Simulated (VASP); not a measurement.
A 71-atom supercell of AlN (wurtzite) holds O on the N site with a neighbouring Al vacancy in charge state -1. It is relaxed twice, with the total moment held at 1 and at 3 μB. All values below come from PBE GGA, VASP's PBE PAW potentials (set 64) (plane waves; VASP). Numerical set-up: PREC = Normal, LREAL = Auto, ISYM = 0, NELECT = 287.0, EDIFF = 1E-5, 400 eV cut-off, 1×1×1 Γ-centred mesh, Gaussian smearing of 0.050 eV, potentials Al N O.

The cell is charged, with a uniform compensating background. The supercell is sampled at Γ alone, which is coarse: total energies, pressure and levels can be off, energies of defects by several tenths of an eV.

### Question
Which spin state lies lower, and by how much?

### Answer
The state with 1 μB lies lower, by 3.12 eV. The gap is so large because the spin-up valence states are already full at 1 μB: holding the moment at 3 μB forces an electron across the band gap into the conduction states, rather than merely realigning spins on the defect.

The cell is a supercell with a defect, built from AlN (wurtzite).
